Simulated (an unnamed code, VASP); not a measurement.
# Ta16HC: VASP beside the unnamed code, part 3 of 3

Wanted: the spread between two codes on one cell, functional and k mesh. Of the first pair: The structure shown is the start of the unnamed-code relaxation below; VASP solves that cell, so the two are compared at the walk's first step.

VASP 6.6.1 and the unnamed code.

So far. Step 4 (Differences): The forces differ by 13 meV/Å r.m.s., which is 1.5 % of the r.m.s. force of 0.901 eV/Å (both taken over all components). Where the cell holds vacuum, a pressure given here is an average over it and none of the material. Step 5 (unnamed code: relaxation, PBE): This is the run of step 2 again, met here at its other cell.

## (6) VASP: single point, PBE, relaxed atoms in a fixed cell, pair 2

Level of this step: PBE; plane waves and PAW (H, C, Ta_pv) (VASP).

The same cell, functional, mesh and smearing now go to VASP, with its own data sets.

Contents of INCAR:

```
SYSTEM = Ta16HC
PREC = Accurate
ENCUT = 520
EDIFF = 1E-06
NELM = 120
ISMEAR = -1
SIGMA = 0.05
LREAL = .FALSE.
ALGO = Normal
GGA = PE
NBANDS = 112
LASPH = .TRUE.
LORBIT = 11
LWAVE = .FALSE.
LCHARG = .FALSE.
ISIF = 2
LDIPOL = .TRUE.
IDIPOL = 3
DIPOL = 0.5 0.5 0.48
LVHAR = .TRUE.
GGA_COMPAT = .FALSE.
NELMDL = -8
KPAR = 4
```

Contents of POSCAR:

```
Ta16HC
1.0
    6.6200000000      0.0000000000      0.0000000000
    3.3100000000      4.6810468915      0.0000000000
    0.0000000000      0.0000000000     24.1215703372
H C Ta
1 1 16
Direct
    0.2487199273      0.0000000000      0.6967382563
    0.2504623226      0.0000000000      0.6508480217
    0.9887998629      0.0000000000      0.6001602092
    0.5114360790      0.0000000000      0.6002489710
    0.0132494732      0.4738070962      0.6001563389
    0.4870565694      0.5261929038      0.6001563389
    0.7500440793      0.4999477729      0.5053785471
    0.2499918522      0.5000522271      0.5053785471
    0.7500376521      0.0000000000      0.5038131192
    0.2500493908      0.0000000000      0.5047588916
    0.0000000000      0.0000000000      0.4079553410
    0.5000000000      0.0000000000      0.4079553410
    0.0000000000      0.5000000000      0.4079553410
    0.5000000000      0.5000000000      0.4079553410
    0.7500000000      0.5000000000      0.3109250310
    0.2500000000      0.5000000000      0.3109250310
    0.7500000000      0.0000000000      0.3109250310
    0.2500000000      0.0000000000      0.3109250310
```

Contents of KPOINTS:

```
Automatic mesh
0
Gamma
6 6 1
0 0 0
```

The projector-augmented-wave data sets are H, C and Ta_pv (PBE family, release 64).

Run with:

```bash
> mpirun -np 4 vasp_std
```

The log of the run:

```text
[banner, memory and clock lines left out]
running    4 mpi-ranks, on    1 nodes
[...]
[... a notice as in an earlier step ...]

 LDA part: xc-table for (Slater+PW92), standard interpolation
 POSCAR, INCAR and KPOINTS ok, starting setup
[...]
entering main loop
       N       E                     dE             d eps       ncg     rms          rms(c)
DAV:   1     0.165408807826E+04    0.16541E+04   -0.10026E+05  3616   0.144E+03
DAV:   2    -0.120296110523E+03   -0.17744E+04   -0.17369E+04  3360   0.399E+02
DAV:   3    -0.206742787125E+03   -0.86447E+02   -0.82384E+02  3768   0.740E+01
DAV:   4    -0.210758517004E+03   -0.40157E+01   -0.39342E+01  3712   0.138E+01
[...]
DAV:  37    -0.193328565765E+03   -0.34304E-05   -0.23865E-07  2080   0.885E-04    0.793E-04
DAV:  38    -0.193328567883E+03   -0.21176E-05   -0.18852E-07  2008   0.627E-04    0.381E-04
DAV:  39    -0.193328568561E+03   -0.67808E-06   -0.63959E-08  1808   0.576E-04
   1 F= -.19332857E+03 E0= -.19322497E+03  d E =-.207201E+00
```

Parts of OUTCAR (step 6):

```text
  Total       -7.9301126    -10.1750040     -3.9828080      0.0000000      0.0000000     -0.0299198
  in kB      -16.9974346    -21.8091437     -8.5367664      0.0000000      0.0000000     -0.0641302
  external PRESSURE =     -15.7811149 kB  Pullay stress =       0.0000000 kB

 POSITION                                       TOTAL-FORCE (eV/Angst)
 -----------------------------------------------------------------------------------
      1.64653      0.00000     16.80642         0.006569      0.000000      0.009877
      1.65806      0.00000     15.69948        -0.028238      0.000000      0.024627
      6.54586      0.00000     14.47681        -0.003171      0.000000     -0.004670
      3.38571      0.00000     14.47895         0.022582      0.000000     -0.017929
      1.65601      2.21791     14.47671        -0.000897      0.005182      0.004637
      4.96601      2.46313     14.47671        -0.000897     -0.005182      0.004637
      6.62012      2.34028     12.19052         0.001528      0.004116      0.008836
      3.31012      2.34077     12.19052         0.001528     -0.004116      0.008836
      4.96525      0.00000     12.15276         0.000575      0.000000     -0.005454
      1.65533      0.00000     12.17558        -0.000530      0.000000     -0.003641
      0.00000      0.00000      9.84052        -0.030033      0.000000     -0.516331
      3.31000      0.00000      9.84052         0.032492      0.000000     -0.514592
      1.65500      2.34052      9.84052        -0.000590     -0.015908     -0.360792
      4.96500      2.34052      9.84052        -0.000590      0.015908     -0.360792
[...]
-----------------------------------------------------------------------------------
    total drift:                                0.000004     -0.000001     -0.000980

  FREE ENERGIE OF THE ION-ELECTRON SYSTEM (eV)
  ---------------------------------------------------
  free  energy   TOTEN  =      -193.3285685611 eV

  energy  without entropy=     -193.1213674956  energy(sigma->0) =     -193.22496803

[... 2 parts as in an earlier step ...]

[... 1 further part left out ...]
[key lines of the parts left out:]
E-fermi :  -0.4173
```

## (7) Comparison

What differs besides the data sets and the points named for the pairs above, as far as they apply: the data sets hold 213 valence electrons in the unnamed code (on its default PAW (the set named soft_2) files) and 181 in VASP. Total energies have different zeros and are not compared.

Both answers:

| quantity | unnamed code | VASP | difference |
| --- | --- | --- | --- |
| work function, lower of the two faces (eV) | 4.35 | 4.35 | 0.00 |
| work function, higher of the two faces (eV) | 4.81 | 4.81 | 0.00 |

Forces on 10 of the 18 atoms, those with the largest forces and the largest differences (eV/Å; atoms numbered as in POSCAR):

| atom | unnamed code x, y, z | VASP x, y, z |
| --- | --- | --- |
| H1 | 0.007, 0.000, -0.011 | 0.007, 0.000, 0.010 |
| Ta3 | 0.015, 0.000, 0.003 | -0.003, 0.000, -0.005 |
| Ta4 | 0.004, 0.000, -0.010 | 0.023, 0.000, -0.018 |
| Ta11 | -0.030, 0.000, -0.509 | -0.030, 0.000, -0.516 |
| Ta12 | 0.033, 0.000, -0.508 | 0.032, 0.000, -0.515 |
| Ta13 | -0.001, -0.016, -0.354 | -0.001, -0.016, -0.361 |
| Ta15 | 0.000, 0.001, 0.446 | 0.000, 0.001, 0.444 |
| Ta16 | 0.000, -0.001, 0.446 | 0.000, -0.001, 0.444 |
| Ta17 | 0.000, 0.000, 0.382 | 0.000, 0.000, 0.380 |
| Ta18 | -0.001, 0.000, 0.457 | -0.001, 0.000, 0.454 |

The forces differ by 5.8 meV/Å r.m.s., which is 3.4 % of the r.m.s. force of 0.169 eV/Å (both taken over all components). Where the cell holds vacuum, a pressure given here is an average over it and none of the material.

## (8) Outcome

| Quantity | Value |
| --- | --- |
| r.m.s. force difference (single point, PBE, start cell, pair 1) | 1.5 % of the r.m.s. force |
| r.m.s. force difference (single point, PBE, relaxed atoms in a fixed cell, pair 2) | 5.8 meV/Å |

**Reading.** The r.m.s. force difference is 1.5 % of the r.m.s. force (single point, PBE, start cell, pair 1), within the 3 % picked in this series as the mark of a large difference. The data sets hold unlike numbers of valence electrons (213 in the unnamed code and 181 in VASP), so part of the differences may come from the potentials. Such differences can come from data sets, numerical settings and the points named under the comparisons, not from the functional's error against experiment.

[Lines on the potential files, build, host, timing and source positions are cut from VASP's logs without a mark.]

[Logs are printed without paths, hosts, clocks, repeated set-up lines and the standing remarks that a program may print on its own settings, such as how far it seeks lower states.]

[Hosts, paths, dates, database ids (printed as entryN), source tags and the programs' standing remarks are cut or masked in the printed files.]

[VASP runs that did not converge can be left out without a line of their own.]
